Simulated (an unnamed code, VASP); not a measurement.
# Cross-check of H3C5 (armchair C ribbon N=5 H/H2 edges) between VASP and the unnamed code

Wanted: the spread between two codes on one cell, functional and k mesh. Of the first pair: The structure shown is the start of the unnamed-code relaxation below; VASP solves that cell, so the two are compared at the walk's first step.

Method: plane waves, with VASP 6.6.1 beside it; PBE, in the unnamed code.

## 1. Set-up

The cell holds 16 atoms: 10 C and 6 H. Its edges and angles: a = 13.417 Å, b = 8.760 Å, c = 4.260 Å, α = 90.0°, β = 90.0°, γ = 90.0°. Vacuum lies along a and b. The structure's axis is c.

As a file:

```cif
data_structure
_symmetry_space_group_name_H-M 'P 1'
_symmetry_Int_Tables_number 1
_cell_length_a 13.4170
_cell_length_b 8.7600
_cell_length_c 4.2600
_cell_angle_alpha 90.000
_cell_angle_beta 90.000
_cell_angle_gamma 90.000
_cell_volume 500.69
loop_
_atom_site_label
_atom_site_type_symbol
_atom_site_fract_x
_atom_site_fract_y
_atom_site_fract_z
_atom_site_occupancy
C1 C 0.32993 0.50000 0.00000 1
C2 C 0.51324 0.50000 0.00000 1
C3 C 0.69655 0.50000 0.00000 1
C4 C 0.32993 0.50000 0.33333 1
C5 C 0.51324 0.50000 0.33333 1
C6 C 0.69655 0.50000 0.33333 1
C7 C 0.42158 0.50000 0.50000 1
C8 C 0.60490 0.50000 0.50000 1
C9 C 0.42158 0.50000 0.83333 1
C10 C 0.60490 0.50000 0.83333 1
H11 H 0.73916 0.60046 0.41080 1
H12 H 0.73916 0.39954 0.41080 1
H13 H 0.26086 0.50000 0.45892 1
H14 H 0.26086 0.50000 0.87441 1
H15 H 0.73916 0.60046 0.92254 1
H16 H 0.73916 0.39954 0.92254 1
```

## 2. The unnamed code: relaxation, PBE

The unnamed code runs on its default PAW (the set named soft_2) files.

The two programs are compared at the cell with which this relaxation starts, whose forces are those of its first step.

The input, input.yaml:

```yaml
crystal:
  lattice:
    - [13.417, 0.0, 0.0]
    - [0.0, 8.76, 0.0]
    - [0.0, 0.0, 4.26]
  atoms:
    - { symbol: C, position: [0.329928239, 0.5, 0.0], spin: 0.5 }
    - { symbol: C, position: [0.51324136, 0.5, 0.0] }
    - { symbol: C, position: [0.696554481, 0.5, 0.0], spin: -0.5 }
    - { symbol: C, position: [0.329928239, 0.5, 0.333333333], spin: 0.5 }
    - { symbol: C, position: [0.51324136, 0.5, 0.333333333] }
    - { symbol: C, position: [0.696554481, 0.5, 0.333333333], spin: -0.5 }
    - { symbol: H, position: [0.739155418, 0.600456621, 0.410798122] }
    - { symbol: H, position: [0.739155418, 0.399543379, 0.410798122] }
    - { symbol: H, position: [0.260863084, 0.5, 0.458920188] }
    - { symbol: C, position: [0.4215848, 0.5, 0.5] }
    - { symbol: C, position: [0.604897921, 0.5, 0.5] }
    - { symbol: C, position: [0.4215848, 0.5, 0.833333333] }
    - { symbol: C, position: [0.604897921, 0.5, 0.833333333] }
    - { symbol: H, position: [0.260863084, 0.5, 0.874413146] }
    - { symbol: H, position: [0.739155418, 0.600456621, 0.922535211] }
    - { symbol: H, position: [0.739155418, 0.399543379, 0.922535211] }
magnetization:
  spin_polarized: true
kpoints:
  mp_grid: { grid: [1, 1, 19] }
scf:
  occupations: { method: fermi_dirac, width: 0.05 }
hamiltonian:
  xc: pbe
relax:
  cell: { fix: [a, b, alpha, beta, gamma] }
  max_steps: 60
```

Command:

```bash
> dft run input.yaml --threads 8 --pin off --max-ram 16384MiB --backend cpu --events-out ev --progress --plain --runs-dir out
```

Numbers of over 12 decimals in the logs are rounded to 6 here.

The log of the run:

```text
Engine: dft, aarch64-unknown-linux-gnu
Pseudopotentials: kind: paw
Pseudopotential: C, paw, valence charge 4, recommended cutoff 420 eV (normal), C.paw
Pseudopotential: H, paw, valence charge 1, recommended cutoff 420 eV (normal), H.paw
Functional definition: PBE
  parameter kappa = 0.804
  parameter beta = 0.066725
  exchange = pbe_x(kappa = kappa, mu = beta*pi^2/3)
  correlation = pbe_c(beta = beta)
Crystal: 16 atoms, lattice volume = 500.690 Å³
Basis set: ecut = 420 eV, 9795 PW (Γ), exchange–correlation on 180×120×60 points (8 copies of the dense FFT grid, shifted against one another)
Bands: 40, of which v1, the nominal top of the filled ones, is band 23 counted from 1 (22 counted from 0)
Symmetry: 4 space group operations
Space group: Pmm2 (ITA 25), of the structure as read, at distance tolerance 7.9e-5 Å
Magnetic group: BNS 25.57 (UNI 155), of the structure as read, at distance tolerance 7.9e-5 Å
k-points: 10 of 19
Non-local potential: C, projectors of the file, l = 0: 2, l = 1: 2, l = 2: 1
Non-local potential: H, projectors of the file, l = 0: 2, l = 1: 1
PAW form: soft (Blöchl's): semilocal exchange-correlation on the pseudo side does not see the compensation charge
PAW one-centre angular grid: C, 110 points (default); XC on 64 Gauss nodes
PAW one-centre angular grid: H, 110 points (default); XC on 64 Gauss nodes
Initial density: superposition of atomic densities (neutral atoms: chi_scale 0, normalization atom)
Starting moments: Σ|m| = 2 μB on 4 of 16 sites
Starting magnetic order: compensated ferrimagnet; no operation exchanges its spin sublattices
Initial wavefunctions: pseudopotential atomic-orbital guess
Functional: x = pbe(κ = 0.804, μ = 0.219515), c = pbe(β = 0.066725)
SCF iter   1: F=—  HF=-2613.653157 eV  |F-HF|=—  |Δ(HF+E_count)|=         —  Δρ=3.55e-2 (↑3.55e-2 ↓3.43e-2)  dr2=2.55e1  dr2_m=3.16e-1  M=0.000 μB ∫|m|=0.321 μB  β_m=0.30  ethr=3.10e-3  ⟨swp⟩=6.8  Hψ=4119  notcnv=0  defer=83
preconditioner: auto → Resta (q_TF=auto, 1.833 Å⁻¹)  ε∞=1.5  [insulator: Δε(μ)=2.018 eV  Ē_g=16.379 eV  σ=0.050 eV  W_gap=1.00  n_scr=52 (ndim 8)  ℏωp=11.1 eV  f_vac=0.638  D(μ)=0.00/eV (n_scr^D=0)  ε∞_Penn≈1.5  vacuum switching on, ρ_ref=1.9e-2 e/Å³]
spin=Collinear: Resta preconditioning applied to the charge; magnetization (m = ρ↑ − ρ↓) channel mixes plain (no charge-response kernel on spin).
SCF iter   2: F=—  HF=-2606.999025 eV  |F-HF|=—  |Δ(HF+E_count)|=    6.65e0  Δρ=2.17e-2 (↑2.17e-2 ↓2.15e-2)  dr2=8.13e0  dr2_m=1.66e-1  M=0.000 μB ∫|m|=0.252 μB  β_m=0.30  ethr=3.10e-3  ⟨swp⟩=3.1  Hψ=1635  notcnv=0  defer=218
SCF iter   3: F=—  HF=-2604.241968 eV  |F-HF|=—  |Δ(HF+E_count)|=    2.76e0  Δρ=8.46e-3 (↑7.87e-3 ↓8.46e-3)  dr2=5.41e-1  dr2_m=8.82e-2  M=0.000 μB ∫|m|=0.200 μB  β_m=0.30  ethr=3.10e-3  ⟨swp⟩=5.0  Hψ=1604  notcnv=0  defer=218
SCF iter   4: F=—  HF=-2604.147674 eV  |F-HF|=—  |Δ(HF+E_count)|=   9.43e-2  Δρ=3.88e-3 (↑3.88e-3 ↓3.37e-3)  dr2=3.68e-2  dr2_m=4.66e-2  M=0.000 μB ∫|m|=0.156 μB  β_m=0.30  ethr=1.18e-3  ⟨swp⟩=2.7  Hψ=1409  notcnv=0  defer=216
SCF iter   5: F=—  HF=-2604.166158 eV  |F-HF|=—  |Δ(HF+E_count)|=   1.85e-2  Δρ=2.54e-3 (↑2.54e-3 ↓2.40e-3)  dr2=7.42e-3  dr2_m=2.52e-2  M=0.000 μB ∫|m|=0.123 μB  β_m=0.30  ethr=8.00e-5  ⟨swp⟩=2.2  Hψ=1127  notcnv=0  defer=216
SCF iter   6: F=—  HF=-2604.175738 eV  |F-HF|=—  |Δ(HF+E_count)|=   9.58e-3  Δρ=1.76e-3 (↑1.72e-3 ↓1.76e-3)  dr2=6.92e-4  dr2_m=1.37e-2  M=0.000 μB ∫|m|=0.096 μB  β_m=0.30  ethr=1.61e-5  ⟨swp⟩=2.0  Hψ=1031  notcnv=0  defer=216
SCF iter   7: F=—  HF=-2604.181363 eV  |F-HF|=—  |Δ(HF+E_count)|=   5.63e-3  Δρ=1.30e-3 (↑1.28e-3 ↓1.30e-3)  dr2=1.08e-4  dr2_m=7.57e-3  M=0.000 μB ∫|m|=0.075 μB  β_m=0.30  ethr=1.50e-6  ⟨swp⟩=2.0  Hψ=1013  notcnv=0  defer=216
Mixer restart at iter 7: flushing history
spin-set hold released at iteration 7 (site moments contracting): the magnetisation degrees of freedom join the quasi-Newton model from the next iteration; the mixer history was flushed
SCF iter   8: F=—  HF=-2604.184393 eV  |F-HF|=—  |Δ(HF+E_count)|=   3.03e-3  Δρ=9.63e-4 (↑9.57e-4 ↓9.63e-4)  dr2=4.68e-5  dr2_m=4.21e-3  M=0.000 μB ∫|m|=0.059 μB  β_m=0.65  ethr=2.34e-7  ⟨swp⟩=2.5  Hψ=1192  notcnv=0  defer=216
SCF iter   9: F=—  HF=-2604.188245 eV  |F-HF|=—  |Δ(HF+E_count)|=   3.85e-3  Δρ=8.54e-5 (↑7.08e-5 ↓8.54e-5)  dr2=1.72e-5  dr2_m=2.66e-5  M=0.000 μB ∫|m|=0.007 μB  β_m=0.75  ethr=1.02e-7  ⟨swp⟩=3.0  Hψ=1692  notcnv=0  defer=216
[...]
SCF iter   5: F=-2604.839063 eV  HF=-2604.839063 eV  |F-HF|=1.70e-10  |Δ(HF+E_count)|=   3.66e-9  Δρ=4.57e-7 (↑4.35e-7 ↓4.57e-7)  dr2=2.32e-9  dr2_m=1.26e-10  M=0.000 μB ∫|m|=0.000 μB  β_m=0.55  ethr=1.62e-11  ⟨swp⟩=4.0  Hψ=2194  notcnv=0
SCF iter   6: F=-2604.839063 eV  HF=-2604.839063 eV  |F-HF|=4.55e-13  |Δ(HF+E_count)|=  7.16e-10  Δρ=9.28e-8 (↑9.28e-8 ↓8.85e-8)  dr2=1.19e-10  dr2_m=9.99e-12  M=0.000 μB ∫|m|=0.000 μB  ethr=5.05e-12  ⟨swp⟩=2.0  Hψ=2395  notcnv=0
[...]
SCF iter   5: F=—  HF=-2604.845023 eV  |F-HF|=—  |Δ(HF+E_count)|=   3.13e-5  Δρ=3.85e-7 (↑3.85e-7 ↓3.85e-7)  dr2=6.77e-9  dr2_m=1.80e-14  M=0.000 μB ∫|m|=0.000 μB  β_m=0.65  ethr=2.71e-11  ⟨swp⟩=3.0  Hψ=1392  notcnv=0
SCF iter   6: F=—  HF=-2604.845023 eV  |F-HF|=—  |Δ(HF+E_count)|=   1.07e-7  Δρ=1.23e-7 (↑1.23e-7 ↓1.23e-7)  dr2=7.72e-10  dr2_m=4.36e-15  M=0.000 μB ∫|m|=0.000 μB  β_m=0.59  ethr=1.47e-11  ⟨swp⟩=2.0  Hψ=1030  notcnv=0
SCF iter   7: F=-2604.845023 eV  HF=-2604.845023 eV  |F-HF|=2.58e-9  |Δ(HF+E_count)|=  6.38e-10  Δρ=5.09e-8 (↑5.07e-8 ↓5.09e-8)  dr2=4.33e-11  dr2_m=1.37e-15  M=0.000 μB ∫|m|=0.000 μB  ethr=1.00e-12  ⟨swp⟩=5.0  Hψ=2316  notcnv=0
the starting moments were not kept: the SCF closed with an absolute magnetisation of 3.4e-8 μB, where they sum to 2 μB in size (4 sites). That is at most 0.1 of that sum. Measured as dr2_m measures the in/out step, that magnetisation stands 1.0e-16 eV from none, at or under the dr2_threshold of 1.6e-10 eV: it is no larger than a step whose dr2_m would equal this threshold.
SCF 8 converged in 7 iterations: F = -2604.845023 eV  dr2 = 4.33e-11
relax step   8: F+E_penalty+E_count = -2604.84502272 eV  Δ(F+E_penalty+E_count) = -5.960e-3 eV  max|allowed force component| = 2.990e-3 eV/Å  Δτ_max = 0.0000 Å  P = +0.010 GPa  Ω = 507.718 Å³  fix = [a, b, alpha, beta, gamma]  reactions: a -0.002, b +0.003 GPa  stress off target by 3.00e-2 GPa on what of the cell is left free  SCF on the basis re-selected at this cell (its energy is not comparable with the rows above)  (7 SCF iters)
basis re-selected at this cell: Δ(F+E_penalty+E_count) = -5.960e-3 eV, ΔP = +0.017 GPa vs the last step (what re-selecting the basis moved, of the pressure what is left beyond the Pulay correction that the steps carried, after the strain that the cell walked since its last selection, with what the two solves' SCF thresholds leave and, on support functions, any second-order correction that the steps lacked; it is no m [...]
SCF converged after 7 iterations
Magnetization: 0.0000 μB (23.0000 up, 23.0000 down)
Absolute magnetization: 0.0000 μB (∫|ρ↑−ρ↓|, with the PAW one-centre terms)
Spin contamination: 0.0000 ħ² per cell (⟨S²⟩ above its minimum at these occupations)
Per-site moments (μB) at R_I (Å): [(-1.3246984640599757e-9, 0.448811), (-3.621635240636575e-10, 0.586334), (-1.0702349209492234e-9, 0.454696), (-1.3246984527358886e-9, 0.448811), (-3.621635302497538e-10, 0.586334), (-1.070234938782288e-9, 0.454696), (6.002285153858865e-11, 0.454696), (6.002285153859009e-11, 0.454696), (1.0786475852264662e-9, 0.448811), (2.4127407101325925e-10, 0.586334), (7.095312124535387e-10, 0.573520), (2.4127407578278577e-10, 0.586334), (7.095311806861312e-10, 0.573520), (1.0786476095205586e-9, 0.448811), (6.002284503928129e-11, 0.454696), (6.002284503928293e-11, 0.454696)]
Free energy (F): -2604.845023 eV
Harris-Foulkes:  -2604.845023 eV  (|F-HF|=2.58e-9)
Internal energy: -2604.845023 eV  (E = F + TS)
E sigma→0 (E₀):  -2604.845023 eV
Fermi energy:    -1.439496 eV
--- Per-component energies (eV) ---
  E_band       = -471.104843
  E_kinetic    = 991.105131
  E_local      = -8361.498552  (includes V_loc(G=0)·N_el)
  E_nonlocal   = 282.175219
  E_hartree    = 3676.295885
  E_xc         = -533.731496
  E_vxc        = -663.386084  (∫ρ·V_xc dr)
  E_paw        = -996.699825  (= ΣΔE_a)
  E_vpaw       = -72.084217  (= ΣTr[D̂ρ^β])
  E_aug_tail   = -0.008171  (compensation charges beyond the density's cutoff)
  E_ewald      = 2337.516786
  E_smearing   = -0.000000  (= −TS)
  E_closure    = -0.000000  (closes the sum)
  Σ components = -2604.845023   (vs F -2604.845023, Δ=0.00e0)
--- Forces (eV/Å), atoms counted from 1 ---
  atom   1  C     -0.00049957     0.00000000    -0.00298951
  atom   2  C      0.00065125    -0.00000000    -0.00184891
  atom   3  C      0.00136878     0.00000000    -0.00011754
  atom   4  C     -0.00049957     0.00000000     0.00298951
  atom   5  C      0.00065125     0.00000000     0.00184891
  atom   6  C      0.00136878     0.00000000     0.00011754
  atom   7  H     -0.00006959    -0.00086167    -0.00043728
  atom   8  H     -0.00006959     0.00086167    -0.00043728
  atom   9  H     -0.00030858     0.00000000    -0.00074698
  atom  10  C      0.00079146    -0.00000000    -0.00193853
  atom  11  C     -0.00186462     0.00000000    -0.00108813
  atom  12  C      0.00079146    -0.00000000     0.00193853
  atom  13  C     -0.00186462     0.00000000     0.00108813
  atom  14  H     -0.00030858     0.00000000     0.00074698
  atom  15  H     -0.00006959    -0.00086167     0.00043728
  atom  16  H     -0.00006959     0.00086167     0.00043728
  max |Σ_I F_I| component: 9.37e-7 eV/Å
--- Stress (GPa, compression-positive) ---
       -0.001529       0.000000       0.000000
        0.000000       0.002837       0.000000
        0.000000       0.000000       0.030000
  P = ⅓ Tr σ = 0.0104 GPa (0.104 kbar)
--- Relaxed structure (7 steps of the walk, 7 accepted, 1 SCFs on fresh bases) ---
  F+E_penalty+E_count = -2604.84502272 eV   max|allowed force component| = 2.990e-3 eV/Å   (the final SCF, on the basis selected at the relaxed cell)
  cell:  # Å, volume = 507.7184 Å³
    - [13.417, 0.0, 0.0]
    - [0.0, 8.76, 0.0]
    - [0.0, 0.0, 4.319797]
  atoms:
    - { symbol: C, position: [0.328940, 0.500000, 0.00816621] }
    - { symbol: C, position: [0.510588, 0.500000, -0.00121911] }
    - { symbol: C, position: [0.700666, 0.500000, -0.010556] }
    - { symbol: C, position: [0.328940, 0.500000, 0.325167] }
    - { symbol: C, position: [0.510588, 0.500000, 0.334552] }
    - { symbol: C, position: [0.700666, 0.500000, 0.343889] }
    - { symbol: H, position: [0.743688, 0.599118, 0.426698] }
    - { symbol: H, position: [0.743688, 0.400882, 0.426698] }
    - { symbol: H, position: [0.257470, 0.500000, 0.444177] }
    - { symbol: C, position: [0.418927, 0.500000, 0.499543] }
    - { symbol: C, position: [0.601414, 0.500000, 0.505739] }
    - { symbol: C, position: [0.418927, 0.500000, 0.833791] }
    - { symbol: C, position: [0.601414, 0.500000, 0.827594] }
    - { symbol: H, position: [0.257470, 0.500000, 0.889156] }
    - { symbol: H, position: [0.743688, 0.599118, 0.906636] }
    - { symbol: H, position: [0.743688, 0.400882, 0.906636] }
```

Elapsed: 48 s, on 8 threads of Arm Neoverse V1, shared host.

In the SCF lines HF is the Harris–Foulkes energy and dr2 the Hartree energy of the density residual, in eV; the loop may stop once dr2 is under the threshold and the program's other checks hold. Hψ counts applications of the Hamiltonian.

[end of part 1 of 2]

[Lines on the potential files, build, host, timing and source positions are cut from VASP's logs without a mark.]

[Logs are printed without paths, hosts, clocks, repeated set-up lines and the standing remarks that a program may print on its own settings, such as how far it seeks lower states.]

[Hosts, paths, dates, database ids (printed as entryN), source tags and the programs' standing remarks are cut or masked in the printed files.]

[VASP runs that did not converge can be left out without a line of their own.]
